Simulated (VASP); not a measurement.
Level of theory: PBE GGA, VASP's PBE PAW potentials (set 64) (plane waves; VASP).

VASP input:

File POSCAR:
```
BAs
1.0
  0.0000000000   2.4214510000   2.4214510000
  2.4214510000   0.0000000000   2.4214510000
  2.4214510000   2.4214510000   0.0000000000
B As
1 1
Cartesian
  0.0000000000   0.0000000000   0.0000000000
  1.2107255000   1.2107255000   1.2107255000
```

**KPOINTS**
```
Automatic
0
Gamma
  4 4 4
```

**INCAR**
```
# general
SYSTEM =BAs
PREC   =Normal
ENCUT  =500   # plane-wave cut-off (eV)
LREAL  =.FALSE.   # projection in real space or not
LASPH  =.TRUE.   # aspherical one-centre terms
NBANDS =160

# electronic loop
EDIFF  =1E-8   # SCF stop (eV)
NELM   =1
ALGO   =Exact

# smearing
ISMEAR =0   # Gaussian
SIGMA  =0.01   # width (eV)

# functional
GGA    =PE   # PBE

# output
LWAVE  =.TRUE.
LCHARG =.FALSE.

# other
LOPTICS=.TRUE.
```

POTCAR, in this order: B_GW As_GW (PBE.64 set). Program: vasp_std. Read from the step before: WAVECAR.

What VASP printed:

OSZICAR:
```
       N       E                     dE             d eps       ncg     rms          rms(c)
DIA:   1    -0.112431137354E+02   -0.11243E+02    0.00000E+00     0   0.000E+00
   1 F= -.11243114E+02 E0= -.11243114E+02  d E =0.000000E+00
 imaginary and real dielectric function
```

**OUTCAR**
```


 plasma frequency squared (from intraband transitions) (eV^2)
  --------------------------------------------------------------------------------------
       0.000       0.000       0.000
       0.000       0.000       0.000
       0.000       0.000       0.000

 plasma frequency squared (from interband transitions, int dw w eps(2)(w)) (eV^2)
  --------------------------------------------------------------------------------------
     478.273       0.000      -0.000       0.000      -0.000      -0.000
      -0.000      -0.000     478.273       0.000      -0.000      -0.000
      -0.000       0.000      -0.000       0.000     478.273       0.000
```
(Selected blocks of OUTCAR.)

### OUTCAR
```
 val. band max:        5.7552477605   @ k =   0.0000   0.0000   0.0000

 cond. band min:       7.2168851293   @ k =   0.5000   0.5000   0.0000



 k-point     1 :       0.0000    0.0000    0.0000
  band No.  band energies     occupation
      1      -9.2911      2.00000
      2       5.7552      2.00000
      3       5.7552      2.00000
      4       5.7552      2.00000
      5       8.9653      0.00000
      6       8.9653      0.00000
      7       8.9653      0.00000
      8       9.9040      0.00000
      9      15.1279      0.00000
     10      18.5188      0.00000
     11      18.5188      0.00000
     12      19.9419      0.00000
     13      19.9419      0.00000
     14      19.9419      0.00000
     15      24.3856      0.00000
     16      34.3121      0.00000
     17      34.3121      0.00000
     18      34.3121      0.00000
     19      40.2856      0.00000
     20      40.2856      0.00000
     21      40.2856      0.00000
     22      41.7427      0.00000
     23      41.7427      0.00000
     24      42.3123      0.00000
     25      42.3123      0.00000
     26      42.3123      0.00000
     27      52.9169      0.00000
     28      53.9638      0.00000
     29      53.9638      0.00000
     30      53.9638      0.00000
     31      56.5931      0.00000
     32      56.5931      0.00000
     33      56.5931      0.00000
     34      57.7022      0.00000
     35      57.7022      0.00000
     36      59.8746      0.00000
     37      61.3626      0.00000
     38      61.3626      0.00000
     39      61.3626      0.00000
     40      62.0744      0.00000
     41      62.0744      0.00000
     42      62.6546      0.00000
     43      62.6546      0.00000
     44      62.6546      0.00000
     45      63.8815      0.00000
     46      63.8815      0.00000
     47      63.8815      0.00000
     48      63.9077      0.00000
     49      63.9077      0.00000
     50      63.9077      0.00000
     51      69.4648      0.00000
     52      69.4648      0.00000
...
```

This step diagonalises the Hamiltonian once, starting from the orbitals of the step before, to get many empty bands. It runs no self-consistency loop of its own, so its total energy is only as good as those orbitals.

The compound is BAs in the zinc blende structure. This cell is one point of a volume scan, at 1.04 of the reference volume. The k-mesh is coarse (spacing up to 0.56 per Å, 2π included), so the numbers may not be converged in it.
